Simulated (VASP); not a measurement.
# AlVN (an interface model) in VASP: relaxation of the atoms with PBE+D3(BJ)

Aim: the relaxation of the atoms of AlVN (an interface model) with PBE+D3(BJ).

All numbers are computed with VASP 6.6.1; they aren't measurements. Logs are shortened: lines on timing, memory, paths and dates and some standing lists are left out, and cuts for length are marked.

**1. The crystal as given**

The cell holds a interface, 12 atoms: a = 2.886 Å, b = 2.886 Å, c = 25.888 Å, α = 90.00°, β = 90.00°, γ = 90.00°.

The cell was built by a generator and needn't be a form met in nature.

**2. Relaxation of the atoms, PBE+D3(BJ)**

Input file INCAR:

```
  PREC = Accurate
  ENCUT = 520
  EDIFF = 1E-6
  ISMEAR = 1
  SIGMA = 0.1
  LREAL = False
  LASPH = True
  NELM = 120
  ALGO = Fast
  ISIF = 2
  LWAVE = False
  LCHARG = False
  LDIPOL = True
  IDIPOL = 3
  DIPOL = 0.5 0.5 0.452
  GGA = PE
  IVDW = 12
  IBRION = 2
  NSW = 90
  EDIFFG = -0.02
  KPAR = 4
```

Input file KPOINTS:

```
regular mesh
0
Gamma
  11 11 1
```

Input file POSCAR:

```
AlVN
1.0
    2.8857310900      0.0000000000      0.0000000000
    0.0000000000      2.8857310900      0.0000000000
    0.0000000000      0.0000000000     25.8881743900
V N Al
4 4 4
Selective dynamics
Direct
    0.0000000000      0.0000000000      0.2317660500  F F F
    0.5000000000      0.5000000000      0.3105866000  T T T
    0.0000000000      0.0000000000      0.3894071400  T T T
    0.5000000000      0.5000000000      0.4682276900  T T T
    0.5000000000      0.5000000000      0.2317660500  F F F
    0.0000000000      0.0000000000      0.3105866000  T T T
    0.5000000000      0.5000000000      0.3894071400  T T T
    0.0000000000      0.0000000000      0.4682276900  T T T
    0.0000000000      0.0000000000      0.5416202700  T T T
    0.5000000000      0.5000000000      0.6171594400  T T T
    0.0000000000      0.0000000000      0.6926986000  T T T
    0.5000000000      0.5000000000      0.7682339500  T T T
```

Potentials or basis: VASP PAW PBE potentials, release 64 (V_sv, N, Al).

Run with:

```console
$ cat potpaw_PBE.64/V_sv/POTCAR potpaw_PBE.64/N/POTCAR potpaw_PBE.64/Al/POTCAR > POTCAR
$ mpirun -np 4 vasp_std > vasp.out
```

OUTCAR:

```text
PREC = Accurate
   ENCUT = 520
   EDIFF = 1E-6
   ISMEAR = 1
   LREAL = False
   LASPH = True
   NELM = 120
   ISIF = 2
   GGA = PE
   IVDW = 12
   IBRION = 2
   NSW = 90
   EDIFFG = -0.02
 IVDW          = 12

 ion  position               nearest neighbor table
   1  0.000  0.000  0.232-   5 2.04   5 2.04   5 2.04   5 2.04   6 2.04   2 2.89   2 2.89   2 2.89
                             2 2.89
   2  0.500  0.500  0.311-   7 2.04   6 2.04   6 2.04   6 2.04   6 2.04   5 2.04   3 2.89   3 2.89
                             3 2.89   3 2.89   1 2.89   1 2.89   1 2.89   1 2.89
   3  0.000  0.000  0.389-   6 2.04   7 2.04   7 2.04   7 2.04   7 2.04   8 2.04   2 2.89   2 2.89
                             2 2.89   2 2.89   4 2.89   4 2.89   4 2.89   4 2.89
   4  0.500  0.500  0.468-   8 2.04   8 2.04   8 2.04   8 2.04   7 2.04   9 2.79   9 2.79   9 2.79
                             9 2.79   3 2.89   3 2.89   3 2.89   3 2.89
   5  0.500  0.500  0.232-   1 2.04   1 2.04   1 2.04   1 2.04   2 2.04
   6  0.000  0.000  0.311-   3 2.04   2 2.04   2 2.04   2 2.04   2 2.04   1 2.04
   7  0.500  0.500  0.389-   2 2.04   3 2.04   3 2.04   3 2.04   3 2.04   4 2.04
   8  0.000  0.000  0.468-   9 1.90   4 2.04   4 2.04   4 2.04   4 2.04   3 2.04
   9  0.000  0.000  0.542-   8 1.90   4 2.79   4 2.79   4 2.79   4 2.79  10 2.83  10 2.83  10 2.83
                            10 2.83
  10  0.500  0.500  0.617-  11 2.83  11 2.83  11 2.83  11 2.83   9 2.83   9 2.83   9 2.83   9 2.83

  11  0.000  0.000  0.693-  12 2.83  12 2.83  12 2.83  12 2.83  10 2.83  10 2.83  10 2.83  10 2.83

  12  0.500  0.500  0.768-  11 2.83  11 2.83  11 2.83  11 2.83

  LATTYP: Found a simple tetragonal cell.
 ALAT       =     2.8857310900
 C/A-ratio  =     8.9710973000

  Lattice vectors:

 A1 = (   2.8857310900,   0.0000000000,   0.0000000000)
 A2 = (   0.0000000000,   2.8857310900,   0.0000000000)
 A3 = (   0.0000000000,   0.0000000000,  25.8881743900)

Analysis of symmetry for initial positions (statically):
=====================================================================
 Subroutine PRICEL returns:
 Original cell was already a primitive cell.

 Routine SETGRP: Setting up the symmetry group for a
 simple tetragonal supercell.

 Subroutine GETGRP returns: Found  8 space group operations
 (whereof  8 operations were pure point group operations)
 out of a pool of 16 trial point group operations.

The static configuration has the point symmetry C_4v.

Analysis of symmetry for dynamics (positions and initial velocities):
=====================================================================
 Subroutine PRICEL returns:
 Original cell was already a primitive cell.

 Routine SETGRP: Setting up the symmetry group for a
 simple tetragonal supercell.

 Subroutine GETGRP returns: Found  8 space group operations
 (whereof  8 operations were pure point group operations)
 out of a pool of 16 trial point group operations.

The dynamic configuration has the point symmetry C_4v.

Analysis of constrained symmetry for selective dynamics:
=====================================================================
 Subroutine PRICEL returns:
 Original cell was already a primitive cell.

 Routine SETGRP: Setting up the symmetry group for a
 simple tetragonal supercell.

 Subroutine GETGRP returns: Found  8 space group operations
 (whereof  8 operations were pure point group operations)
 out of a pool of 16 trial point group operations.

The constrained configuration has the point symmetry C_4v.

 Subroutine INISYM returns: Found  8 space group operations
 (whereof  8 operations are pure point group operations),
 and found     1 'primitive' translations

----------------------------------------------------------------------------------------

                                     Primitive cell

  volume of cell :     215.5823

  direct lattice vectors                    reciprocal lattice vectors
     2.885731090  0.000000000  0.000000000     0.346532636  0.000000000  0.000000000
     0.000000000  2.885731090  0.000000000     0.000000000  0.346532636  0.000000000
     0.000000000  0.000000000 25.888174390     0.000000000  0.000000000  0.038627676

  length of vectors
     2.885731090  2.885731090 25.888174390     0.346532636  0.346532636  0.038627676

  position of ions in fractional coordinates (direct lattice)
     0.000000000  0.000000000  0.231766050
     0.500000000  0.500000000  0.310586600
     0.000000000  0.000000000  0.389407140
     0.500000000  0.500000000  0.468227690
     0.500000000  0.500000000  0.231766050
     0.000000000  0.000000000  0.310586600
     0.500000000  0.500000000  0.389407140
     0.000000000  0.000000000  0.468227690
     0.000000000  0.000000000  0.541620270
     0.500000000  0.500000000  0.617159440
     0.000000000  0.000000000  0.692698600
     0.500000000  0.500000000  0.768233950

  ion indices of the primitive-cell ions
   primitive index   ion index
                 1           1
                 2           2
                 3           3
                 4           4
                 5           5
                 6           6
                 7           7
                 8           8
                 9           9
                10          10
                11          11
                12          12

----------------------------------------------------------------------------------------

 KPOINTS: regular mesh

Automatic generation of k-mesh.
 Grid dimensions read from file:
 generate k-points for:   11   11    1

 Generating k-lattice:

  Cartesian coordinates                     Fractional coordinates (reciprocal lattice)
     0.031502967  0.000000000  0.000000000     0.090909091  0.000000000  0.000000000
     0.000000000  0.031502967  0.000000000     0.000000000  0.090909091  0.000000000
     0.000000000  0.000000000  0.038627676     0.000000000  0.000000000  1.000000000

  Length of vectors
     0.031502967  0.031502967  0.038627676

  Shift w.r.t. Gamma in fractional coordinates (k-lattice)
     0.000000000  0.000000000  0.000000000

 Subroutine IBZKPT returns following result:
 ===========================================

 Found     21 irreducible k-points:

 Following reciprocal coordinates:
            Coordinates               Weight
  0.000000  0.000000  0.000000      1.000000
  0.090909  0.000000  0.000000      4.000000
  0.181818  0.000000  0.000000      4.000000
  0.272727  0.000000  0.000000      4.000000
  0.363636  0.000000  0.000000      4.000000
  0.454545  0.000000  0.000000      4.000000
[... 13 lines left out ...]
  0.454545  0.363636  0.000000      8.000000
  0.454545  0.454545  0.000000      4.000000
   k-points           NKPTS =     21   k-points in BZ     NKDIM =     21   number of bands    NBANDS=     50
   number of dos      NEDOS =    301   number of ions     NIONS =     12
   total plane-waves  NPLWV = 112896
   dimension x,y,z NGX =    24 NGY =   24 NGZ =  196
   dimension x,y,z NGXF=    48 NGYF=   48 NGZF=  392
   ions per type =               4   4   4
   NGX,Y,Z   is equivalent  to a cutoff of  13.83, 13.83, 12.59 a.u.
   NGXF,Y,Z  is equivalent  to a cutoff of  27.65, 27.65, 25.17 a.u.
 SYSTEM =  unknown system
   PREC   = accura    normal or accurate (medium, high low for compatibility)
   ISTART =      0    job   : 0-new  1-cont  2-samecut
   ICHARG =      2    charge: 1-file 2-atom 10-const
   ISPIN  =      1    spin polarized calculation?
   LNONCOLLINEAR =      F non collinear calculations
   LSORBIT =      F    spin-orbit coupling
   LASPH  =      T    aspherical Exc in radial PAW
   ENCUT  =  520.0 eV  38.22 Ry    6.18 a.u.   5.37  5.37 48.13*2*pi/ulx,y,z
   NELM   =    120;   NELMIN=  2; NELMDL= -5     # of ELM steps
   EDIFF  = 0.1E-05   stopping-criterion for ELM
   LREAL  =      F    real-space projection
   EDIFFG = -.2E-01   stopping-criterion for IOM
   NSW    =     90    number of steps for IOM
   IBRION =      2    ionic relax: 0-MD 1-quasi-New 2-CG
   NFREE  =      1    steps in history (QN), initial steepest desc. (CG)
   ISIF   =      2    stress and relaxation
   ISYM   =      2    0-nonsym 1-usesym 2-fastsym
   POTIM  = 0.5000    time-step for ionic-motion
   TEBEG  =    0.0;   TEEND  =   0.0 temperature during run
   PSTRESS=    0.0 pullay stress
   NELECT =      84.0000    total number of electrons
   NUPDOWN=      -1.0000    fix difference up-down
   EMIN   =  10.00;   EMAX   =-10.00  energy-range for DOS
   EFERMI =   0.00;   METHOD = LEGACY
   ISMEAR =     1;   SIGMA  =   0.10  broadening in eV -4-tet -1-fermi 0-gaus
   EFERMI_NEDOS =   21; number of points for ismear=-14 and -15
   IALGO  =     68    algorithm
   IMIX   =      4    mixing-type and parameters
     AMIX     =   0.40;   BMIX     =  1.00
     AMIX_MAG =   1.60;   BMIX_MAG =  1.00
  volume/ion in A,a.u.               =      17.97       121.24
  Fermi-wavevector in a.u.,A,eV,Ry     =   1.195722  2.259587 19.452944  1.429751
  Thomas-Fermi vector in A             =   2.331680
   LORBIT       =      0    0 simple, 1 ext, 2 COOP (PROOUT), +10 PAW based schemes
   GGA     = PE    functional components
   LHFCALC =     F    Hartree Fock is set to
   AEXX    =    0.0000 exact exchange contribution
   IVDW    =    12    specifies the selected vdW correction
   LEPSILON=     F    determine dielectric tensor
   LRPA    =     F    only Hartree local field effects (RPA)
 conjugate gradient relaxation of ions
 non-spin polarized calculation
 RMM-DIIS sequential band-by-band and
 Methfessel and Paxton  Order N= 1 SIGMA  =   0.10
  energy-cutoff  :      520.00
  volume of cell :      215.58
 maximum number of plane-waves:      5869
 NGX is ok and might be reduce to    24
   NGX = 11   NGY = 11   NGZ = 97

--------------------------------------- Ionic step        1  -------------------------------------------

 number of electron      83.9999986 magnetization

 Free energy of the ion-electron system (eV)
  ---------------------------------------------------
  ext. energy  EPLUGINS =         0.00000000
  ---------------------------------------------------
  free energy    TOTEN  =       -90.54454048 eV

  energy without entropy =      -90.54338577  energy(sigma->0) =      -90.54415558

------------------------ aborting loop because EDIFF is reached ----------------------------------------

 Edisp (eV)   -4.39066

 E8    (eV) :    -1.8920
[... 35 lines left out ...]
  FREE ENERGIE OF THE ION-ELECTRON SYSTEM (eV)
  ---------------------------------------------------
  free  energy   TOTEN  =       -94.9351994854 eV

  energy  without entropy=      -94.9340447734  energy(sigma->0) =      -94.93481458

 dipolmoment           0.000000      0.000000     -0.004770 electrons x Angstroem

--------------------------------------- Ionic step        2  -------------------------------------------

 number of electron      83.9999982 magnetization

------------------------ aborting loop because EDIFF is reached ----------------------------------------
[... 89 lines left out ...]
  FREE ENERGIE OF THE ION-ELECTRON SYSTEM (eV)
  ---------------------------------------------------
  free  energy   TOTEN  =       -95.1161589516 eV

  energy  without entropy=      -95.1155765436  energy(sigma->0) =      -95.11596482

[... ionic steps 4 to 21 ...]

--------------------------------------- Ionic step       22  -------------------------------------------

 number of electron      83.9999984 magnetization

------------------------ aborting loop because EDIFF is reached ----------------------------------------
[... 95 lines left out ...]
--------------------------------------- Ionic step       24  -------------------------------------------

 number of electron      83.9999985 magnetization

 dipolmoment           0.000000      0.000000      0.044920 electrons x Angstroem

 Free energy of the ion-electron system (eV)
  ---------------------------------------------------
  ext. energy  EPLUGINS =         0.00000000
  ---------------------------------------------------
  free energy    TOTEN  =       -90.88773745 eV

  energy without entropy =      -90.89441299  energy(sigma->0) =      -90.88996263

 E-fermi :   4.9839     XC(G=0):  -8.2116

 val. band max:        4.9524170590   @ k =   0.0909   0.0909   0.0000
 cond. band min:       4.9910891901   @ k =   0.1818   0.0909   0.0000
 fundamental gap:      0.0386721311
 Fermi energy:         4.9838753008

 k-point     1 :       0.0000    0.0000    0.0000
  band No.  band energies     occupation
      1     -60.3340      2.00000
      2     -60.2590      2.00000
      3     -60.2442      2.00000
      4     -60.1329      2.00000
      5     -34.3188      2.00000
      6     -34.1626      2.00000
[... 1102 lines left out ...]
     49       5.9952     -0.00000
     50       6.2104     -0.00000

------------------------ aborting loop because EDIFF is reached ----------------------------------------

 vacuum level on the upper side and lower side of the slab       (xc-potential included)        -0.272        -1.026

 Edisp (eV)   -4.34865

 E8    (eV) :    -1.8736

  FORCE on cell =-STRESS in cart. coord.  units (eV):
  Direction    XX          YY          ZZ          XY          YZ          ZX
  --------------------------------------------------------------------------------------
  -------------------------------------------------------------------------------------
  Total      -5.40777    -5.40777    -0.14477     0.00000     0.00000     0.00000
  in kB     -40.18977   -40.18977    -1.07591     0.00000     0.00000     0.00000
  external pressure =      -27.15 kB  Pullay stress =        0.00 kB
[... 27 lines left out ...]
  FREE ENERGIE OF THE ION-ELECTRON SYSTEM (eV)
  ---------------------------------------------------
  free  energy   TOTEN  =       -95.2363898595 eV

  energy  without entropy=      -95.2430653998  energy(sigma->0) =      -95.23861504

 reached required accuracy - stopping structural energy minimisation

 vacuum level on the upper side and lower side of the slab         8.552         7.784
```

Run time: 17 min. Hardware: 4 MPI ranks of Intel Xeon 6975P-C (Granite Rapids), shared host; peak memory 0.48 GiB.

Results:

```
Free energy                : -95.2364 eV
Energy gained by relaxing  : 25.1 meV/atom
Ionic steps                : 24
Band gap on the k mesh     : none (metal or under the smearing width)
Dispersion energy per atom : -0.362 eV
```

The path:
```csv
step,energy change (eV),largest force (eV/Å),pressure (GPa)
1,0.0000,2.6324,-1.97
2,-0.1655,2.3067,-1.95
3,-0.1810,2.1277,-1.77
4,-0.2544,1.9235,-1.76
5,-0.2689,2.0084,-1.69
6,-0.2880,2.1121,-1.91
7,-0.2882,2.1249,-1.93
8,-0.2922,2.1710,-1.91
9,-0.2922,2.1675,-1.90
10,-0.2931,2.1607,-1.92
11,-0.2939,2.1444,-1.94
12,-0.2946,2.1499,-1.99
13,-0.2953,2.1638,-2.08
14,-0.2958,2.1661,-2.11
15,-0.2969,2.1737,-2.18
16,-0.2971,2.1894,-2.28
17,-0.2973,2.1817,-2.24
18,-0.2982,2.1630,-2.28
19,-0.2998,2.1086,-2.45
20,-0.2987,2.1171,-2.73
21,-0.3000,2.0759,-2.54
22,-0.3007,2.0687,-2.61
23,-0.3009,2.0776,-2.68
24,-0.3012,2.0730,-2.72
```

Final structure:
```xyz
12
Lattice="2.8857 0.0000 0.0000 0.0000 2.8857 0.0000 0.0000 0.0000 25.8882" Properties=species:S:1:pos:R:3 pbc="T T T"
V     0.0000    0.0000    6.0000
V     1.4429    1.4429    7.9725
V     0.0000    0.0000   10.1646
V     1.4429    1.4429   11.9889
N     1.4429    1.4429    6.0000
N     0.0000    0.0000    7.9872
N     1.4429    1.4429   10.0480
N     0.0000    0.0000   12.2682
Al    0.0000    0.0000   14.2146
Al    1.4429    1.4429   16.0791
Al    0.0000    0.0000   18.0370
Al    1.4429    1.4429   20.0081
```

Caveat: the run has no spin polarisation. With open d or f shells a metallic result of PBE can be an artefact of self-interaction; +U or a hybrid may open a gap.
